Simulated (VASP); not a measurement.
These are PBE GGA, VASP's PBE PAW potentials (set 64) (plane waves; VASP) values and carry that method's errors.

VASP input:

### INCAR
```
# general
SYSTEM   =  Pd(211) slab
PREC     =  Normal
ENCUT    =  400
LREAL    =  Auto   # projection in real space or not
LASPH    =  .TRUE.   # aspherical one-centre terms

# electronic loop
EDIFF    =  1E-5   # SCF stop (eV)
NELM     =  100
NELMIN   =  4
ALGO     =  Normal   # blocked Davidson
LMAXMIX  =  4   # l cut-off of mixed one-centre charges

# smearing
ISMEAR   =  1   # Methfessel-Paxton
SIGMA    =  0.1   # width (eV)

# functional
GGA      =  PE

# ions
IBRION   =  2   # conjugate gradients
NSW      =  120
ISIF     =  2
EDIFFG   =  -0.03   # ionic stop

# output
LWAVE    =  .TRUE.
LCHARG   =  .FALSE.

# other
LDIPOL   =  .TRUE.
IDIPOL   =  3
DIPOL    =  0.5 0.5 0.5
```

**POSCAR**
```
Pd(211) slab
1
    6.8296890984    -0.0000000000    -0.0000000000
   -0.0000000000     2.7882083665     0.0000000000
    0.0000000000     0.0000000000    29.6928010540
Pd
18
Direct
  0.6712074733   0.2500000000   0.2732696215
  0.0004749165   0.7500000000   0.2967847062
  0.3311514543   0.2500000000   0.3205737936
  0.6634951621   0.7500000000   0.3522148051
  0.0024081046   0.2500000000   0.3778789790
  0.3325562203   0.7500000000   0.4046159096
  0.6661270398   0.2500000000   0.4323680918
  0.0001578427   0.7500000000   0.4591554076
  0.3328598325   0.2500000000   0.4864701682
  0.6671401675   0.7500000000   0.5135298318
  0.9998421573   0.2500000000   0.5408445924
  0.3338729602   0.7500000000   0.5676319082
  0.6674437797   0.2500000000   0.5953840904
  0.9975918954   0.7500000000   0.6221210210
  0.3365048379   0.2500000000   0.6477851949
  0.6688485457   0.7500000000   0.6794262064
  0.9995250835   0.2500000000   0.7032152938
  0.3287925267   0.7500000000   0.7267303785
```

File KPOINTS:
```
Automatic mesh
0
Gamma
4 10 1
0 0 0
```

POTCAR, in this order: Pd (PBE.64 set). Program: vasp_std.

Output of the run:

File OUTCAR:
```
 ion  position               nearest neighbor table
   1  0.671  0.250  0.273-   3 2.71   4 2.73   4 2.73   2 2.74   2 2.74
   2  0.000  0.750  0.297-   1 2.74   1 2.74   3 2.75   3 2.75   5 2.78   5 2.78   4 2.83
   3  0.331  0.250  0.321-   1 2.71   2 2.75   2 2.75   5 2.82   4 2.82   4 2.82   6 2.86   6 2.86
  LATTYP: Found a simple orthorhombic cell.
 ALAT       =     2.7882083665
 B/A-ratio  =     2.4494902104
 C/A-ratio  =    10.6494196814
 Subroutine PRICEL returns:
 Original cell was already a primitive cell.
 Subroutine GETGRP returns: Found  4 space group operations
The static configuration has the point symmetry S_2 .
 The point group associated with its full space group is C_2h.
The dynamic configuration has the point symmetry S_2 .
 Subroutine INISYM returns: Found  4 space group operations
 Subroutine IBZKPT returns following result:
 Found     18 irreducible k-points:

 Following reciprocal coordinates:
            Coordinates               Weight
  0.000000  0.000000  0.000000      1.000000
  0.250000  0.000000  0.000000      2.000000
  0.500000  0.000000  0.000000      1.000000
  0.000000  0.100000  0.000000      2.000000
  0.250000  0.100000  0.000000      4.000000
  0.500000  0.100000  0.000000      2.000000
  0.000000  0.200000  0.000000      2.000000
  0.250000  0.200000  0.000000      4.000000
  0.500000  0.200000  0.000000      2.000000
  0.000000  0.300000  0.000000      2.000000
  0.250000  0.300000  0.000000      4.000000
  0.500000  0.300000  0.000000      2.000000
  0.000000  0.400000  0.000000      2.000000
  0.250000  0.400000  0.000000      4.000000
  0.500000  0.400000  0.000000      2.000000
  0.000000  0.500000  0.000000      1.000000
  0.250000  0.500000  0.000000      2.000000
  0.500000  0.500000  0.000000      1.000000
   k-points           NKPTS =     18   k-points in BZ     NKDIM =     18   number of bands    NBANDS=    108
   number of dos      NEDOS =    301   number of ions     NIONS =     18
   total plane-waves  NPLWV =  75600
   dimension x,y,z NGX =    36 NGY =   14 NGZ =  150
   dimension x,y,z NGXF=    72 NGYF=   28 NGZF=  300
   ions per type =              18
   PREC   = normal    normal or accurate (medium, high low for compatibility)
   ISTART =      0    job   : 0-new  1-cont  2-samecut
   ICHARG =      2    charge: 1-file 2-atom 10-const
   ISPIN  =      1    spin polarized calculation?
   LNONCOLLINEAR =      F non collinear calculations
   LSORBIT =      F    spin-orbit coupling
   INIWAV =      1    electr: 0-lowe 1-rand  2-diag
   ENCUT  =  400.0 eV  29.40 Ry    5.42 a.u.  11.14  4.55 48.42*2*pi/ulx,y,z
   NELM   =    100;   NELMIN=  4; NELMDL= -5     # of ELM steps
   EDIFF  = 0.1E-04   stopping-criterion for ELM
   LREAL  =      T    real-space projection
   NLSPLINE    = F    spline interpolate recip. space projectors
   LMAXMIX     =    4 max onsite mixed and CHGCAR
   VOSKOWN=      0    Vosko Wilk Nusair interpolation
   EDIFFG = -.3E-01   stopping-criterion for IOM
   NSW    =    120    number of steps for IOM
   NBLOCK =      1;   KBLOCK =    120    inner block; outer block
   IBRION =      2    ionic relax: 0-MD 1-quasi-New 2-CG
   NFREE  =      1    steps in history (QN), initial steepest desc. (CG)
   ISIF   =      2    stress and relaxation
   ISYM   =      2    0-nonsym 1-usesym 2-fastsym
   TEIN   =    0.0    initial temperature
   TEBEG  =    0.0;   TEEND  =   0.0 temperature during run
   SMASS  =  -3.00    Nose mass-parameter (am)
   PSTRESS=    0.0 pullay stress
   NELECT =     180.0000    total number of electrons
   EFERMI =   0.00;   METHOD = LEGACY
   ISMEAR =     1;   SIGMA  =   0.10  broadening in eV -4-tet -1-fermi 0-gaus
   IALGO  =     38    algorithm
   LDIAG  =      T    sub-space diagonalisation (order eigenvalues)
   IMIX   =      4    mixing-type and parameters
...
```

**OSZICAR**
```
...
DAV:  10    -0.943301739050E+02    0.12162E+01   -0.23087E+01  4216   0.216E+01    0.197E+01
DAV:  11    -0.906138814825E+02    0.37163E+01   -0.90234E+00  4260   0.180E+01    0.690E+00
DAV:  12    -0.906091277078E+02    0.47538E-02   -0.32464E+00  4080   0.106E+01    0.565E+00
DAV:  13    -0.904064422836E+02    0.20269E+00   -0.10299E+00  4060   0.641E+00    0.369E+00
DAV:  14    -0.903718444683E+02    0.34598E-01   -0.35268E-01  4148   0.344E+00    0.304E+00
DAV:  15    -0.903465432911E+02    0.25301E-01   -0.28541E-01  4176   0.279E+00    0.214E+00
DAV:  16    -0.903285092453E+02    0.18034E-01   -0.13037E-01  4072   0.215E+00    0.164E+00
DAV:  17    -0.903076681280E+02    0.20841E-01   -0.32194E-02  4084   0.125E+00    0.794E-01
DAV:  18    -0.903070837359E+02    0.58439E-03   -0.17603E-02  4156   0.702E-01    0.726E-01
DAV:  19    -0.903058282185E+02    0.12555E-02   -0.92314E-03  4116   0.518E-01    0.618E-01
DAV:  20    -0.903103164084E+02   -0.44882E-02   -0.37573E-02  4384   0.882E-01    0.107E+00
DAV:  21    -0.903037869232E+02    0.65295E-02   -0.10394E-02  4264   0.457E-01    0.286E-01
DAV:  22    -0.903036234939E+02    0.16343E-03   -0.53277E-04  4208   0.105E-01    0.208E-01
DAV:  23    -0.903034642512E+02    0.15924E-03   -0.47925E-04  4276   0.127E-01    0.105E-01
DAV:  24    -0.903034917165E+02   -0.27465E-04   -0.28760E-04  4104   0.808E-02    0.372E-02
DAV:  25    -0.903038677036E+02   -0.37599E-03   -0.17807E-04  3880   0.657E-02    0.921E-02
DAV:  26    -0.903040069393E+02   -0.13924E-03   -0.77752E-05  3224   0.468E-02    0.465E-02
DAV:  27    -0.903041305281E+02   -0.12359E-03   -0.31162E-05  2696   0.220E-02    0.179E-02
DAV:  28    -0.903042103662E+02   -0.79838E-04   -0.16659E-05  2640   0.148E-02    0.867E-03
DAV:  29    -0.903042446986E+02   -0.34332E-04   -0.40264E-06  2408   0.723E-03    0.135E-02
DAV:  30    -0.903042592144E+02   -0.14516E-04   -0.16752E-06  2360   0.420E-03    0.146E-02
DAV:  31    -0.903042758156E+02   -0.16601E-04   -0.53741E-06  2304   0.104E-02    0.339E-03
DAV:  32    -0.903042855829E+02   -0.97673E-05   -0.82113E-07  2304   0.386E-03
   1 F= -.90304286E+02 E0= -.90300137E+02  d E =-.903043E+02
       N       E                     dE             d eps       ncg     rms          rms(c)
DAV:   1    -0.903047816141E+02   -0.50580E-03   -0.26591E-01  3896   0.137E+00    0.532E-02
DAV:   2    -0.903051645221E+02   -0.38291E-03   -0.36631E-03  4020   0.220E-01    0.100E-01
DAV:   3    -0.903052827328E+02   -0.11821E-03   -0.10815E-03  4188   0.155E-01    0.175E-01
DAV:   4    -0.903051203523E+02    0.16238E-03   -0.54583E-04  3992   0.110E-01    0.657E-02
DAV:   5    -0.903050969281E+02    0.23424E-04   -0.12339E-04  2688   0.565E-02    0.421E-02
DAV:   6    -0.903051031934E+02   -0.62653E-05   -0.60190E-05  2676   0.450E-02
   2 F= -.90305103E+02 E0= -.90301060E+02  d E =-.817611E-03
       N       E                     dE             d eps       ncg     rms          rms(c)
DAV:   1    -0.903043599385E+02    0.73699E-03   -0.11191E+00  3888   0.282E+00    0.113E-01
DAV:   2    -0.903058479245E+02   -0.14880E-02   -0.15084E-02  3968   0.444E-01    0.157E-01
DAV:   3    -0.903059972223E+02   -0.14930E-03   -0.25282E-03  4100   0.266E-01    0.238E-01
DAV:   4    -0.903058795369E+02    0.11769E-03   -0.17875E-03  4168   0.196E-01    0.184E-01
DAV:   5    -0.903056779782E+02    0.20156E-03   -0.10116E-03  4164   0.155E-01    0.991E-02
DAV:   6    -0.903057019268E+02   -0.23949E-04   -0.36728E-04  4200   0.103E-01    0.112E-01
DAV:   7    -0.903056163346E+02    0.85592E-04   -0.40286E-04  4168   0.955E-02    0.314E-02
DAV:   8    -0.903056180886E+02   -0.17540E-05   -0.51451E-05  2608   0.431E-02
   3 F= -.90305618E+02 E0= -.90301723E+02  d E =-.133251E-02
       N       E                     dE             d eps       ncg     rms          rms(c)
DAV:   1    -0.903055951151E+02    0.21219E-04   -0.47756E-01  3888   0.184E+00    0.686E-02
DAV:   2    -0.903071248719E+02   -0.15298E-02   -0.85282E-03  4108   0.364E-01    0.385E-01
DAV:   3    -0.903062654752E+02    0.85940E-03   -0.38428E-03  4144   0.299E-01    0.132E-01
DAV:   4    -0.903061941856E+02    0.71290E-04   -0.37635E-04  4140   0.961E-02    0.717E-02
DAV:   5    -0.903061674181E+02    0.26768E-04   -0.14894E-04  3552   0.662E-02    0.544E-02
DAV:   6    -0.903061604475E+02    0.69706E-05   -0.80275E-05  2752   0.479E-02
   4 F= -.90306160E+02 E0= -.90302385E+02  d E =-.542359E-03
       N       E                     dE             d eps       ncg     rms          rms(c)
DAV:   1    -0.903049375635E+02    0.12299E-02   -0.13341E+00  3888   0.308E+00    0.105E-01
DAV:   2    -0.903068078617E+02   -0.18703E-02   -0.17514E-02  4012   0.479E-01    0.206E-01
DAV:   3    -0.903073507041E+02   -0.54284E-03   -0.46411E-03  4148   0.323E-01    0.370E-01
DAV:   4    -0.903065497043E+02    0.80100E-03   -0.19660E-03  4144   0.212E-01    0.104E-01
DAV:   5    -0.903065049707E+02    0.44734E-04   -0.26408E-04  4124   0.969E-02    0.838E-02
DAV:   6    -0.903065131431E+02   -0.81724E-05   -0.32665E-04  4140   0.101E-01    0.902E-02
DAV:   7    -0.903064495694E+02    0.63574E-04   -0.28814E-04  4072   0.953E-02    0.419E-02
DAV:   8    -0.903064460416E+02    0.35278E-05   -0.64528E-05  2728   0.446E-02
   5 F= -.90306446E+02 E0= -.90302804E+02  d E =-.827953E-03
       N       E                     dE             d eps       ncg     rms          rms(c)
DAV:   1    -0.903063646457E+02    0.84924E-04   -0.58854E-01  3888   0.203E+00    0.905E-02
DAV:   2    -0.903101762125E+02   -0.38116E-02   -0.15788E-02  4104   0.522E-01    0.690E-01
DAV:   3    -0.903071777561E+02    0.29985E-02   -0.95763E-03  4120   0.475E-01    0.142E-01
DAV:   4    -0.903071271937E+02    0.50562E-04   -0.85674E-04  4108   0.147E-01    0.924E-02
DAV:   5    -0.903070712985E+02    0.55895E-04   -0.24445E-04  4028   0.824E-02    0.510E-02
DAV:   6    -0.903070608596E+02    0.10439E-04   -0.75282E-05  3060   0.519E-02    0.405E-02
DAV:   7    -0.903070635229E+02   -0.26633E-05   -0.13942E-04  4052   0.535E-02    0.505E-02
DAV:   8    -0.903070530553E+02    0.10468E-04   -0.55549E-05  2508   0.442E-02    0.339E-02
DAV:   9    -0.903070475478E+02    0.55075E-05   -0.19731E-05  2040   0.229E-02
   6 F= -.90307048E+02 E0= -.90303482E+02  d E =-.601506E-03
       N       E                     dE             d eps       ncg     rms          rms(c)
DAV:   1    -0.903041132526E+02    0.29398E-02   -0.29261E+00  3888   0.452E+00    0.188E-01
DAV:   2    -0.903188041566E+02   -0.14691E-01   -0.67731E-02  4104   0.106E+00    0.130E+00
DAV:   3    -0.903082005030E+02    0.10604E-01   -0.35651E-02  4120   0.923E-01    0.307E-01
DAV:   4    -0.903078756131E+02    0.32489E-03   -0.36639E-03  4172   0.313E-01    0.196E-01
DAV:   5    -0.903076042518E+02    0.27136E-03   -0.94776E-04  4036   0.167E-01    0.103E-01
DAV:   6    -0.903075772992E+02    0.26953E-04   -0.40690E-04  4020   0.117E-01    0.992E-02
DAV:   7    -0.903075804691E+02   -0.31699E-05   -0.79736E-04  4052   0.131E-01    0.123E-01
DAV:   8    -0.903075028786E+02    0.77590E-04   -0.37083E-04  4036   0.106E-01    0.701E-02
DAV:   9    -0.903074801576E+02    0.22721E-04   -0.84396E-05  2892   0.481E-02    0.315E-02
DAV:  10    -0.903074744189E+02    0.57387E-05   -0.19708E-05  2144   0.264E-02
   7 F= -.90307474E+02 E0= -.90304064E+02  d E =-.102838E-02
       N       E                     dE             d eps       ncg     rms          rms(c)
DAV:   1    -0.903073248680E+02    0.15529E-03   -0.15989E-01  3888   0.106E+00    0.396E-02
DAV:   2    -0.903080250163E+02   -0.70015E-03   -0.33585E-03  4112   0.235E-01    0.281E-01
DAV:   3    -0.903075308630E+02    0.49415E-03   -0.16480E-03  4112   0.196E-01    0.638E-02
DAV:   4    -0.903075141968E+02    0.16666E-04   -0.13554E-04  3876   0.596E-02    0.366E-02
DAV:   5    -0.903075045482E+02    0.96486E-05   -0.26906E-05  2224   0.280E-02
   8 F= -.90307505E+02 E0= -.90304056E+02  d E =-.105851E-02
```

**OUTCAR**
```
------------------------ aborting loop because EDIFF is reached ----------------------------------------
  FORCE on cell =-STRESS in cart. coord.  units (eV):
  Direction    XX          YY          ZZ          XY          YZ          ZX
  --------------------------------------------------------------------------------------
  Total       -5.6158054     -7.1020531     -1.3538796      0.0000000      0.0000000     -0.3488053
  in kB      -15.9127523    -20.1241324     -3.8363064      0.0000000      0.0000000     -0.9883627
  external PRESSURE =     -13.2910637 kB  Pullay stress =       0.0000000 kB
  volume of cell :      565.43
      direct lattice vectors                 reciprocal lattice vectors
     6.829689098  0.000000000  0.000000000     0.146419549  0.000000000  0.000000000
     0.000000000  2.788208367  0.000000000     0.000000000  0.358653253  0.000000000
     0.000000000  0.000000000 29.692801054     0.000000000  0.000000000  0.033678197
 POSITION                                       TOTAL-FORCE (eV/Angst)
 -----------------------------------------------------------------------------------
      4.59398      0.69705      8.12560         0.013907      0.000000      0.014364
      0.01718      2.09116      8.81928         0.013010     -0.000000      0.014578
      2.27305      0.69705      9.53224        -0.007008     -0.000000     -0.010605
      4.52963      2.09116     10.47254         0.007699      0.000000      0.009325
      0.00432      0.69705     11.22368        -0.005646      0.000000      0.000596
      2.26145      2.09116     12.01582         0.015946      0.000000      0.007559
      4.54025      0.69705     12.85568         0.002469      0.000000     -0.024406
      6.82229      2.09116     13.63678        -0.017686      0.000000      0.005172
      2.26934      0.69705     14.43318        -0.001971      0.000000      0.023199
      4.56035      2.09116     15.25962         0.001971      0.000000     -0.023199
      0.00740      0.69705     16.05602         0.017686     -0.000000     -0.005172
      2.28944      2.09116     16.83712        -0.002469      0.000000      0.024406
      4.56824      0.69705     17.67698        -0.015946      0.000000     -0.007559
      6.82537      2.09116     18.46912         0.005646      0.000000     -0.000596
      2.30006      0.69705     19.22026        -0.007699      0.000000     -0.009325
      4.55664      2.09116     20.16056         0.007008      0.000000      0.010605
      6.81250      0.69705     20.87353        -0.013010      0.000000     -0.014578
      2.23571      2.09116     21.56720        -0.013907     -0.000000     -0.014364
 -----------------------------------------------------------------------------------
    total drift:                               -0.000000      0.000000      0.000000
  FREE ENERGIE OF THE ION-ELECTRON SYSTEM (eV)
  ---------------------------------------------------
  free  energy   TOTEN  =       -90.3075045482 eV

  energy  without entropy=      -90.2971600718  energy(sigma->0) =      -90.30405639

 reached required accuracy - stopping structural energy minimisation
```
(Selected blocks of OUTCAR.)

File CONTCAR:
```
Pd(211) slab
   1.00000000000000
     6.8296890984000003    0.0000000000000000    0.0000000000000000
     0.0000000000000000    2.7882083665000001    0.0000000000000000
     0.0000000000000000    0.0000000000000000   29.6928010540000002
  Pd
    18
Direct
     0.6726487847547927    0.2500000000000000    0.2736556799522809
     0.0025161260942142    0.7500000000000000    0.2970172909776087
     0.3328192717247064    0.2500000000000000    0.3210287134972478
     0.6632262741684291    0.7500000000000000    0.3526964196689788
     0.0006326233101870    0.2500000000000000    0.3779932424627842
     0.3311198992852405    0.7500000000000000    0.4046713133714452
     0.6647816252148898    0.2500000000000000    0.4329560252568507
     0.9989169248180676    0.7500000000000000    0.4592622615791928
     0.3322755883341322    0.2500000000000000    0.4860835240930745
     0.6677244116658680    0.7500000000000000    0.5139164759069256
     0.0010830751819323    0.2500000000000000    0.5407377384208071
     0.3352183747851101    0.7500000000000000    0.5670439747431493
     0.6688801007147595    0.2500000000000000    0.5953286866285549
     0.9993673766898130    0.7500000000000000    0.6220067575372159
     0.3367737258315711    0.2500000000000000    0.6473035803310212
     0.6671807282752936    0.7500000000000000    0.6789712865027523
     0.9974838739057929    0.2500000000000000    0.7029827090223913
     0.3273512152452072    0.7500000000000000    0.7263443200477193
```

**OUTCAR**
```
 val. band max:        1.8774721899   @ k =   0.2500   0.5000   0.0000

 cond. band min:       1.8795536476   @ k =   0.0000   0.3000   0.0000


 Fermi energy:         1.8781008833

 k-point     1 :       0.0000    0.0000    0.0000
  band No.  band energies     occupation
      1      -4.7634      2.00000
      2      -4.2020      2.00000
      3      -3.4609      2.00000
      4      -3.0810      2.00000
      5      -2.8906      2.00000
      6      -2.8808      2.00000
      7      -2.8609      2.00000
      8      -2.8009      2.00000
      9      -2.7918      2.00000
     10      -2.6186      2.00000
     11      -2.5646      2.00000
     12      -2.5201      2.00000
     13      -2.5047      2.00000
     14      -2.4479      2.00000
     15      -2.3803      2.00000
     16      -2.3533      2.00000
     17      -2.1541      2.00000
     18      -2.0879      2.00000
     19      -2.0319      2.00000
     20      -1.7573      2.00000
     21      -1.7416      2.00000
     22      -1.4306      2.00000
     23      -1.3033      2.00000
     24      -1.2488      2.00000
     25      -1.0883      2.00000
     26      -1.0823      2.00000
     27      -1.0605      2.00000
     28      -1.0490      2.00000
     29      -1.0201      2.00000
     30      -0.8697      2.00000
     31      -0.8224      2.00000
     32      -0.7778      2.00000
     33      -0.7520      2.00000
     34      -0.7292      2.00000
     35      -0.7196      2.00000
     36      -0.6902      2.00000
     37      -0.6740      2.00000
     38      -0.6612      2.00000
     39      -0.6023      2.00000
     40      -0.5978      2.00000
     41      -0.5660      2.00000
     42      -0.5441      2.00000
     43      -0.5193      2.00000
     44      -0.4449      2.00000
     45      -0.4441      2.00000
     46      -0.4302      2.00000
     47      -0.3647      2.00000
     48      -0.3584      2.00000
     49      -0.3582      2.00000
     50      -0.2988      2.00000
     51      -0.2545      2.00000
...
```

The cell is a thin slab with vacuum, built from Pd (fcc): (211) face.
